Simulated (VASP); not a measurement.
All values below come from PBE GGA, VASP's PBE PAW potentials (set 64) (plane waves; VASP 6.6.1).

VASP input:

INCAR:
```
LCHARG = F
ALGO = Normal   ! blocked Davidson
LREAL = F
ISIF = 2   ! forces and stress, cell fixed
EDIFF = 1E-6
LWAVE = F
LASPH = T   ! aspherical one-centre terms
NELM = 100
LMAXMIX = 4   ! l cut-off of mixed one-centre charges
SIGMA = 0.05   ! width (eV)
ENCUT = 400
SYSTEM = CdS
ISMEAR = 0   ! Gaussian
GGA = PE   ! PBE
PREC = Accurate
```

POSCAR:
```
CdS
1
    2.0856160000    -3.5953770000     0.0000000000
    2.0856160000     3.5953770000     0.0000000000
    0.0000000000     0.0000000000     6.5645910000
Cd S
2 2
Direct
  0.6666670000   0.3333330000   0.5000000000
  0.3333330000   0.6666670000   0.0000000000
  0.6666670000   0.3333330000   0.8770000000
  0.3573650000   0.6906990000   0.3770000000
```

File KPOINTS:
```
K-points
0
gamma
6 6 3
0 0 0
```

POTCAR, in this order: Cd S (PBE.64 set). Program: vasp_std.

The resulting files:

**OSZICAR**
```
       N       E                     dE             d eps       ncg     rms          rms(c)
DAV:   1     0.217044442068E+03    0.21704E+03   -0.15590E+04  2472   0.123E+03
DAV:   2    -0.185053892624E+01   -0.21889E+03   -0.21466E+03  2800   0.331E+02
DAV:   3    -0.131476896936E+02   -0.11297E+02   -0.11265E+02  2974   0.770E+01
DAV:   4    -0.132639791284E+02   -0.11629E+00   -0.11625E+00  2836   0.779E+00
DAV:   5    -0.132661697398E+02   -0.21906E-02   -0.21905E-02  3022   0.101E+00    0.123E+01
DAV:   6    -0.121951914383E+02    0.10710E+01   -0.25531E+00  3232   0.170E+01    0.949E+00
DAV:   7    -0.121782611089E+02    0.16930E-01   -0.94396E-01  2908   0.567E+00    0.399E+00
DAV:   8    -0.121717885779E+02    0.64725E-02   -0.14737E-01  2836   0.414E+00    0.623E-01
DAV:   9    -0.121700915126E+02    0.16971E-02   -0.26061E-02  3088   0.218E+00    0.207E-01
DAV:  10    -0.121700936815E+02   -0.21689E-05   -0.20878E-03  2846   0.546E-01    0.116E-01
DAV:  11    -0.121701555237E+02   -0.61842E-04   -0.20899E-04  3022   0.104E-01    0.112E-01
DAV:  12    -0.121702268407E+02   -0.71317E-04   -0.18583E-04  2782   0.731E-02    0.405E-02
DAV:  13    -0.121702469641E+02   -0.20123E-04   -0.48177E-05  2680   0.433E-02    0.284E-02
DAV:  14    -0.121702455164E+02    0.14476E-05   -0.64797E-06  3078   0.151E-02    0.120E-02
DAV:  15    -0.121702448315E+02    0.68498E-06   -0.14516E-06  1820   0.744E-03
   1 F= -.12170245E+02 E0= -.12170245E+02  d E =-.832979E-16
```

### OUTCAR
```
------------------------ aborting loop because EDIFF is reached ----------------------------------------
  FORCE on cell =-STRESS in cart. coord.  units (eV):
  Direction    XX          YY          ZZ          XY          YZ          ZX
  --------------------------------------------------------------------------------------
  Total        1.4377434      1.5697710      3.6140156      0.7158034      0.0689068      0.4368119
  in kB       23.3978267     25.5464425     58.8144654     11.6489794      1.1213889      7.1086746
  external PRESSURE =      35.9195782 kB  Pullay stress =       0.0000000 kB
  volume of cell :       98.45
      direct lattice vectors                 reciprocal lattice vectors
     2.085616000 -3.595377000  0.000000000     0.239737325 -0.139067475  0.000000000
     2.085616000  3.595377000  0.000000000     0.239737325  0.139067475  0.000000000
     0.000000000  0.000000000  6.564591000     0.000000000  0.000000000  0.152332415
  FREE ENERGIE OF THE ION-ELECTRON SYSTEM (eV)
  ---------------------------------------------------
  free  energy   TOTEN  =       -12.1702448315 eV

  energy  without entropy=      -12.1702448315  energy(sigma->0) =      -12.17024483
```
(Selected blocks of OUTCAR.)

The compound is CdS in the wurtzite structure. The cell was not relaxed at this level, atoms are displaced from their ideal sites.
